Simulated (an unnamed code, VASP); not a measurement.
# YC3: VASP beside the unnamed code

Aim: how closely do two programs agree when they are given the same cell, functional and k mesh? The cell is generated by rule, not measured, and may not be a known phase. The cell is taken from a series of runs on this material, whose earlier steps may have relaxed, scaled, displaced or heated it; both programs get it as it stands.

Calculated with the unnamed code; plane waves, with VASP 6.6.1 beside it; PBEsol.

The structure was built from a prototype and need not be the compound's stable phase.

**1. Starting point**

Symmetry: Cmcm, No. 63, orthorhombic system. The conventional cell has a = 4.940 Å, b = 4.940 Å, c = 6.987 Å, α = 90.00°, β = 90.00°, γ = 90.00°. Nearest to Y lie 12 C at 2.40 to 2.67 Å. Nearest to C lie 5 C at 1.39 to 2.70 Å and 4 Y at 2.40 to 2.67 Å. Nearest to C lie 4 C at 2.12 Å and 4 Y at 2.47 Å. Farther neighbours are not listed.

**2. The unnamed code: relaxation of cell and atoms, PBEsol**

The unnamed code runs on its default PAW (the set named soft_2) files.

The relaxed volume is the usual yardstick between codes: in a stiff, nearly cubic crystal its relative difference is about their pressure difference at one cell divided by the bulk modulus.

Input file input.yaml:

```yaml
crystal:
  lattice:
    - [3.4934150787, 0.0, 0.0]
    - [0.0, 3.4934150787, 0.0]
    - [0.0, 0.0, 6.9868301574]
  atoms:
    - { symbol: "Y", position: [0.0, 0.0, 0.0] }
    - { symbol: "Y", position: [0.0, 0.0, 0.5] }
    - { symbol: C, position: [-0.1622358838, 0.4436247698, 0.25] }
    - { symbol: C, position: [0.1622358838, 0.5563752302, 0.75] }
    - { symbol: C, position: [0.5563752302, 0.1622358838, 0.25] }
    - { symbol: C, position: [0.4436247698, -0.1622358838, 0.75] }
    - { symbol: C, position: [0.5, 0.5, 0.0] }
    - { symbol: C, position: [0.5, 0.5, 0.5] }
kpoints:
  mp_grid: { grid: [8, 8, 4] }
hamiltonian:
  xc: pbesol
scf:
  occupations: { method: methfessel_paxton, width: 0.15 }
output:
  forces: true
  stress: true
  eigenvalues: true
relax:
  adjacent_minimum: "off"
  f_tol: 0.002
  max_steps: 120
  cell: { stress_tol: 0.03 }
```

Run with:

```
$ dft run input.yaml --threads 8 --pin off --max-ram 14336MiB --backend cpu --events-out ev --progress --plain --runs-dir out
```

Numbers of over 12 decimals in the logs are rounded to 6 here.

Log:

```text
Engine: dft, x86_64-unknown-linux-gnu
Pseudopotentials: kind: paw
Pseudopotential: Y, paw, valence charge 11, recommended cutoff 420 eV (normal), Y.paw
Pseudopotential: C, paw, valence charge 4, recommended cutoff 420 eV (normal), C.paw
Functional definition: PBEsol
  exchange = pbesol_x
  correlation = pbesol_c
Crystal: 8 atoms, lattice volume = 85.267 Å³
Basis set: ecut = 420 eV, 1667 PW (Γ), exchange–correlation on 48×48×96 points (8 copies of the dense FFT grid, shifted against one another)
Bands: 31, of which v1, the nominal top of the filled ones, is band 23 counted from 1 (22 counted from 0)
Symmetry: 8 space group operations
Space group: Cmcm (ITA 63), of the structure as read, at distance tolerance 4.4e-5 Å
k-points: 63 of 256
Non-local potential: Y, projectors of the file, l = 0: 3, l = 1: 2, l = 2: 2, l = 3: 1
Non-local potential: C, projectors of the file, l = 0: 2, l = 1: 2, l = 2: 1
PAW form: soft (Blöchl's): semilocal exchange-correlation on the pseudo side does not see the compensation charge
PAW frozen core: Y, regenerated for the run's functional, and the local potential with it (the file was generated under x = pbe(κ = 0.804, μ = 0.219515), c = pbe(β = 0.066725))
PAW frozen core: C, regenerated for the run's functional, and the local potential with it (the file was generated under x = pbe(κ = 0.804, μ = 0.219515), c = pbe(β = 0.066725))
PAW one-centre angular grid: Y, 590 points (default); XC on 64 Gauss nodes
PAW one-centre angular grid: C, 110 points (default); XC on 64 Gauss nodes
Initial density: superposition of atomic densities (neutral atoms: chi_scale 0, normalization atom), corrected by the library's trained network
Initial wavefunctions: pseudopotential atomic-orbital guess
Functional: x = pbesol(κ = 0.804, μ = 0.123457), c = pbesol(β = 0.046)
SCF iter   1: F=—  HF=-9060.074500 eV  |F-HF|=—  |Δ(HF+E_count)|=         —  Δρ=2.10e-2  dr2=4.54e-1  ethr=1.77e-3  ⟨swp⟩=4.4  Hψ=8002  notcnv=0  defer=1
preconditioner: auto → Kerker (q_TF=auto, 2.462 Å⁻¹)  [metal: Δε(μ)=0.008 eV  Ē_g=13.313 eV  σ=0.150 eV  W_gap=0.04  n_scr=16 (ndim 8)  ℏωp=26.1 eV  f_vac=0.000  D(μ)=3.38/eV (n_scr^D=28)]
SCF iter   2: F=—  HF=-9060.000545 eV  |F-HF|=—  |Δ(HF+E_count)|=   7.40e-2  S|Δr|=    0.00e0  Δρ=1.05e-2  dr2=1.28e-1  ethr=9.88e-4  ⟨swp⟩=1.0  Hψ=2457  notcnv=0  defer=1
SCF iter   3: F=—  HF=-9059.974014 eV  |F-HF|=—  |Δ(HF+E_count)|=   2.65e-2  S|Δr|=    0.00e0  Δρ=1.36e-3  dr2=1.28e-3  ethr=2.77e-4  ⟨swp⟩=2.0  Hψ=2537  notcnv=0  defer=1
SCF iter   4: F=—  HF=-9059.973812 eV  |F-HF|=—  |Δ(HF+E_count)|=   2.02e-4  S|Δr|=    0.00e0  Δρ=2.12e-4  dr2=6.41e-5  ethr=2.78e-6  ⟨swp⟩=2.4  Hψ=3038  notcnv=0  defer=1
SCF iter   5: F=—  HF=-9059.973825 eV  |F-HF|=—  |Δ(HF+E_count)|=   1.27e-5  S|Δr|=    0.00e0  Δρ=6.80e-5  dr2=5.12e-6  ethr=1.39e-7  ⟨swp⟩=2.6  Hψ=2965  notcnv=0  defer=41
SCF iter   6: F=—  HF=-9059.973824 eV  |F-HF|=—  |Δ(HF+E_count)|=   1.54e-7  S|Δr|=    0.00e0  Δρ=1.22e-5  dr2=1.48e-7  ethr=1.11e-8  ⟨swp⟩=2.5  Hψ=3161  notcnv=0  defer=41
SCF iter   7: F=-9059.973824 eV  HF=-9059.973824 eV  |F-HF|=1.10e-9  |Δ(HF+E_count)|=   3.79e-9  S|Δr|=    0.00e0  Δρ=2.10e-6  dr2=4.87e-9  ethr=2.17e-10  ⟨swp⟩=9.2  Hψ=7814  notcnv=0
SCF 1 converged in 7 iterations: F = -9059.973824 eV  dr2 = 4.87e-9
  greatest PAW one-centre occupation: 0.993 electrons in one spin orbital (limit 2), on the Y atom at site 1 (counted from 0), in its partial waves of l = 0
relax step   1: F+E_penalty+E_count = -9059.97382446 eV  Δ(F+E_penalty+E_count) = +0.000e0 eV  max|allowed force component| = 2.531e0 eV/Å  Δτ_max = 0.0000 Å  P = +8.117 GPa  Ω = 85.267 Å³  (7 SCF iters, dr2 threshold 1.00e-7 eV, accepted)
[...]
relax step  12: F+E_penalty+E_count = -9062.68376939 eV  Δ(F+E_penalty+E_count) = +9.605e-5 eV  max|allowed force component| = 1.755e-3 eV/Å  Δτ_max = 0.0007 Å  P = -0.068 GPa  Ω = 86.189 Å³  energy of the carried Pulay correction = -4.323e-4 eV  (4 SCF iters, dr2 threshold 7.09e-7 eV, accepted)
[...]
relax step  13: F+E_penalty+E_count = -9062.68388055 eV  Δ(F+E_penalty+E_count) = -1.112e-4 eV  max|allowed force component| = 6.803e-4 eV/Å  Δτ_max = 0.0002 Å  P = +0.020 GPa  Ω = 86.154 Å³  energy of the carried Pulay correction = -3.454e-4 eV  (4 SCF iters, dr2 threshold 5.44e-8 eV, accepted)
[...]
relax step  14: F+E_penalty+E_count = -9062.68387255 eV  Δ(F+E_penalty+E_count) = +7.997e-6 eV  max|allowed force component| = 2.508e-5 eV/Å  Δτ_max = 0.0001 Å  P = +0.000 GPa  Ω = 86.160 Å³  energy of the carried Pulay correction = -3.553e-4 eV  (4 SCF iters, dr2 threshold 6.87e-9 eV, accepted)
[...]
relax step  15: F+E_penalty+E_count = -9062.68425739 eV  Δ(F+E_penalty+E_count) = -3.848e-4 eV  max|allowed force component| = 7.404e-5 eV/Å  Δτ_max = 0.0000 Å  P = +0.002 GPa  Ω = 86.160 Å³  stress off target by 8.75e-3 GPa  SCF on the basis re-selected at this cell (its energy is not comparable with the rows above)  (4 SCF iters)
basis re-selected at this cell: Δ(F+E_penalty+E_count) = -3.848e-4 eV, ΔP = +0.001 GPa vs the last step (what re-selecting the basis moved, of the pressure what is left beyond the Pulay correction that the steps carried, after the strain that the cell walked since its last selection, with what the two solves' SCF thresholds leave and, on support functions, any second-order correction that the steps lacked; it is no m [...]
SCF converged after 4 iterations
Stability not checked: this state was not tested for a lower state beside it, because cold or Methfessel-Paxton smearing, or corrected tetrahedra, fill the levels in a way that the test cannot read (fill_not_monotonic; see scf.lower_state_search)
Free energy (F): -9062.684257 eV
Harris-Foulkes:  -9062.684257 eV  (|F-HF|=0.00e0)
Internal energy: -9062.683495 eV  (E = F + TS)
E sigma→0 (E₀):  -9062.684067 eV
Entropy (-TS):   -0.000763 eV (-0.095 meV/atom)
Fermi energy:    12.222054 eV
--- Per-component energies (eV) ---
  E_band       = -67.504114
  E_kinetic    = 1131.549308
  E_local      = -1344.133535  (includes V_loc(G=0)·N_el)
  E_nonlocal   = 267.114328
  E_hartree    = 387.766092
  E_xc         = -630.913850
  E_vxc        = -754.089456  (∫ρ·V_xc dr)
  E_paw        = -6113.971029  (= ΣΔE_a)
  E_vpaw       = -143.477008  (= ΣTr[D̂ρ^β])
  E_aug_tail   = 0.000037  (compensation charges beyond the density's cutoff)
  E_ewald      = -2760.518994
  E_core_change = 0.424149  (= ΣΔE_core)
  E_smearing   = -0.000763  (= −TS)
  E_closure    = 0.000000  (closes the sum)
  Σ components = -9062.684257   (vs F -9062.684257, Δ=0.00e0)
--- Forces (eV/Å), atoms counted from 1 ---
  atom   1  Y      0.00000000    -0.00000000     0.00000000
  atom   2  Y      0.00000000    -0.00000000     0.00000000
  atom   3  C     -0.00004140    -0.00007404     0.00000000
  atom   4  C      0.00004140     0.00007404    -0.00000000
  atom   5  C      0.00007404     0.00004140    -0.00000000
  atom   6  C     -0.00007404    -0.00004140     0.00000000
  atom   7  C      0.00000000     0.00000000     0.00000000
  atom   8  C      0.00000000     0.00000000    -0.00000000
  max |Σ_I F_I| component: 1.11e-16 eV/Å
--- Stress (GPa, compression-positive) ---
        0.004252      -0.004496      -0.000000
       -0.004496       0.004252       0.000000
       -0.000000       0.000000      -0.003303
  P = ⅓ Tr σ = 0.0017 GPa (0.017 kbar)
--- Band table (eV; the first three rows and the last of 63) ---
  k-point 0: bands = [... 19 lower, 9.5276, 9.7653, 11.1630, 11.3342, 11.6021, 12.8979, 14.9560, 15.0104, ... 4 higher]
  k-point 1: bands = [... 19 lower, 9.5333, 10.1342, 10.2373, 11.9032, 12.0473, 12.3020, 13.5202, 14.4422, ... 4 higher]
  k-point 2: bands = [... 19 lower, 9.4322, 10.3017, 10.3017, 11.2789, 11.2789, 13.1211, 13.1211, 14.7643, ... 4 higher]
  k-point 62: bands = [... 19 lower, 9.3622, 9.9821, 9.9821, 12.9273, 12.9273, 16.1516, 16.1516, 16.7203, ... 4 higher]
--- Relaxed structure (13 steps of the walk, 13 accepted, 2 SCFs on fresh bases) ---
  F+E_penalty+E_count = -9062.68425739 eV   max|allowed force component| = 7.404e-5 eV/Å   (the final SCF, on the basis selected at the relaxed cell)
  cell:  # Å, volume = 86.1600 Å³
    - [3.631587, -0.076667, 0.0]
    - [-0.076667, 3.631587, 0.0]
    - [0.0, 0.0, 6.535918]
  atoms:
    - { symbol: Y, position: [5.159667749610527e-19, -7.351556680836043e-19, 0] }
    - { symbol: Y, position: [5.159667749610531e-19, -7.351556680836043e-19, 0.5] }
    - { symbol: C, position: [-0.266530, 0.540875, 0.25] }
    - { symbol: C, position: [0.266530, 0.459125, 0.750000] }
    - { symbol: C, position: [0.459125, 0.266530, 0.25] }
    - { symbol: C, position: [0.540875, -0.266530, 0.750000] }
    - { symbol: C, position: [0.5, 0.5, 0] }
    - { symbol: C, position: [0.5, 0.5, 0.5] }
```

Run time: 9.7 s. Hardware: 8 threads of Intel Xeon 6975P-C (Granite Rapids), shared host; peak memory 0.63 GiB.

(Continued in part 2 of 2.)

[Lines on the potential files, build, host, timing and source positions are cut from VASP's logs without a mark.]

[Logs are printed without paths, hosts, clocks, repeated set-up lines and the standing remarks that a program may print on its own settings, such as how far it seeks lower states.]

[Hosts, paths, dates, database ids (printed as entryN), source tags and the programs' standing remarks are cut or masked in the printed files.]

[VASP runs that did not converge can be left out without a line of their own.]
